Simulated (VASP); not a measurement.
Calculation: rev-vdW-DF2, VASP's PBE PAW potentials (set 64) (plane waves; VASP 6.6.1).

Input for VASP

### KPOINTS
```
Automatic mesh
0
Gamma
7 7 5
0 0 0
```

**INCAR**
```
! general
SYSTEM  =Se
PREC    =Accurate
ENCUT   =520   ! plane-wave cut-off (eV)
LREAL   =.FALSE.
LASPH   =.TRUE.   ! aspherical one-centre terms

! electronic loop
EDIFF   =1E-7   ! SCF stop (eV)
NELM    =100   ! most electronic steps
ALGO    =Normal
LMAXMIX =4   ! l cut-off of mixed one-centre charges

! smearing
ISMEAR  =-5

! functional
GGA     =MK
LUSE_VDW=.TRUE.
AGGAC   =0.0
PARAM1  =0.1234568
PARAM2  =0.7114
ZAB_VDW =-1.8867

! ions
ISIF    =2   ! forces and stress, cell fixed

! output
LWAVE   =.FALSE.
LCHARG  =.TRUE.
LORBIT  =11
NEDOS   =601   ! DOS grid

! other
LEFG    =.TRUE.
```

File POSCAR:
```
Se
1
    2.0569822130    -3.5627976912     0.0000000000
    2.0569822130     3.5627976912     0.0000000000
    0.0000000000     0.0000000000     5.1673327990
Se
3
Direct
  0.0000000000   0.2462139799   0.6666670000
  0.7537860201   0.7537860201   0.0000000000
  0.2462139799   0.0000000000   0.3333330000
```

POTCAR, in this order: Se (PBE.64 set). Program: vasp_std.

Output

OSZICAR:
```
       N       E                     dE             d eps       ncg     rms          rms(c)
DAV:   1     0.943498363426E+02    0.94350E+02   -0.73838E+03   832   0.116E+03
DAV:   2    -0.262231007836E+00   -0.94612E+02   -0.91682E+02  1138   0.184E+02
DAV:   3    -0.636555401789E+01   -0.61033E+01   -0.60680E+01   992   0.534E+01
DAV:   4    -0.641996612628E+01   -0.54412E-01   -0.54370E-01   942   0.600E+00
DAV:   5    -0.642041425939E+01   -0.44813E-03   -0.44811E-03  1027   0.534E-01    0.640E+00
DAV:   6    -0.636950872488E+01    0.50906E-01   -0.38448E-02   902   0.143E+00    0.396E+00
DAV:   7    -0.635544315914E+01    0.14066E-01   -0.73571E-02   932   0.195E+00    0.200E-01
DAV:   8    -0.635461099241E+01    0.83217E-03   -0.10947E-02   857   0.752E-01    0.109E-01
DAV:   9    -0.635468202166E+01   -0.71029E-04   -0.30433E-04  1017   0.142E-01    0.340E-02
DAV:  10    -0.635469352825E+01   -0.11507E-04   -0.43943E-05   957   0.569E-02    0.102E-02
DAV:  11    -0.635469458300E+01   -0.10548E-05   -0.10079E-05   982   0.217E-02    0.450E-03
DAV:  12    -0.635469398351E+01    0.59950E-06   -0.18223E-06   887   0.974E-03    0.301E-03
DAV:  13    -0.635469374803E+01    0.23548E-06   -0.37541E-07   927   0.401E-03    0.560E-04
DAV:  14    -0.635469369522E+01    0.52809E-07   -0.73497E-08   456   0.189E-03
   1 F= -.63546937E+01 E0= -.63546937E+01  d E =0.000000E+00
```

### OUTCAR
```
------------------------ aborting loop because EDIFF is reached ----------------------------------------
  FORCE on cell =-STRESS in cart. coord.  units (eV):
  Direction    XX          YY          ZZ          XY          YZ          ZX
  --------------------------------------------------------------------------------------
  Total        0.0113111      0.0113111     -0.0179368      0.0000000      0.0000000      0.0000000
  in kB        0.2392754      0.2392754     -0.3794354      0.0000000      0.0000000      0.0000000
  external PRESSURE =       0.0330385 kB  Pullay stress =       0.0000000 kB
  volume of cell :       75.74
      direct lattice vectors                 reciprocal lattice vectors
     2.056982213 -3.562797691  0.000000000     0.243074537 -0.140339150  0.000000000
     2.056982213  3.562797691  0.000000000     0.243074537  0.140339150  0.000000000
     0.000000000  0.000000000  5.167332799     0.000000000  0.000000000  0.193523436
 POSITION                                       TOTAL-FORCE (eV/Angst)
 -----------------------------------------------------------------------------------
      0.50646      0.87721      3.44489        -0.001528     -0.002646     -0.000000
      3.10105      0.00000      0.00000         0.003055      0.000000     -0.000000
      0.50646     -0.87721      1.72244        -0.001528      0.002646      0.000000
 -----------------------------------------------------------------------------------
    total drift:                               -0.000221     -0.000436      0.000011
  FREE ENERGIE OF THE ION-ELECTRON SYSTEM (eV)
  ---------------------------------------------------
  free  energy   TOTEN  =        -6.3546936952 eV

  energy  without entropy=       -6.3546936952  energy(sigma->0) =       -6.35469370

 total charge

# of ion       s       p       d       tot
------------------------------------------
    1        1.526   2.131   0.051   3.708
    2        1.526   2.131   0.051   3.708
    3        1.526   2.131   0.051   3.708
--------------------------------------------------
tot          4.578   6.393   0.154  11.124

 Electric field gradients after diagonalization (V/A^2)
 (convention: |V_zz| > |V_xx| > |V_yy|)
----------------------------------------------------------------------
 ion       V_xx      V_yy      V_zz     asymmetry (V_yy - V_xx)/ V_zz
----------------------------------------------------------------------
   1     301.592   156.506  -458.098       0.317
   2     301.592   156.506  -458.098       0.317
   3     301.592   156.506  -458.098       0.317
```
(Selected blocks of OUTCAR.)

### OUTCAR
```
 val. band max:        3.1421757714   @ k =   0.2857   0.2857   0.4000

 cond. band min:       4.1876353502   @ k =   0.0000   0.0000   0.4000


 Fermi energy:         3.1673059496

 k-point     1 :       0.0000    0.0000    0.0000
  band No.  band energies     occupation
      1     -12.4652      2.00000
      2      -8.5807      2.00000
      3      -8.5807      2.00000
      4      -0.2489      2.00000
      5      -0.1189      2.00000
      6      -0.1189      2.00000
      7       1.4860      2.00000
      8       1.4860      2.00000
      9       2.7859      2.00000
     10       4.6935      0.00000
     11       4.6935      0.00000
     12       5.2926      0.00000
     13       9.7018      0.00000

 k-point     2 :       0.1429    0.0000    0.0000
  band No.  band energies     occupation
      1     -12.3403      2.00000
      2      -8.6473      2.00000
      3      -8.5557      2.00000
      4      -1.0620      2.00000
      5      -0.5557      2.00000
      6      -0.1135      2.00000
      7       1.6474      2.00000
      8       2.0363      2.00000
      9       2.6749      2.00000
     10       4.5324      0.00000
     11       4.6840      0.00000
     12       5.3377      0.00000
     13       9.4294      0.00000

 k-point     3 :       0.2857    0.0000    0.0000
  band No.  band energies     occupation
      1     -12.0128      2.00000
      2      -8.8796      2.00000
      3      -8.4958      2.00000
      4      -1.8010      2.00000
      5      -1.1179      2.00000
      6      -0.4073      2.00000
      7       1.2874      2.00000
      8       1.9303      2.00000
      9       2.4303      2.00000
     10       4.7082      0.00000
     11       4.9063      0.00000
     12       6.0291      0.00000
     13       8.5261      0.00000

 k-point     4 :       0.4286   -0.0000    0.0000
  band No.  band energies     occupation
      1     -11.6721      2.00000
      2      -9.1833      2.00000
      3      -8.4441      2.00000
...
```

The compound is Se in the trig structure. It was relaxed first, which changed the volume by -7 %. The band edges printed are only the extremes on the 7 × 7 × 5 mesh, which has no points in the zone-boundary plane k_z = 1/2, so the gap between them is an upper bound to this functional's gap.
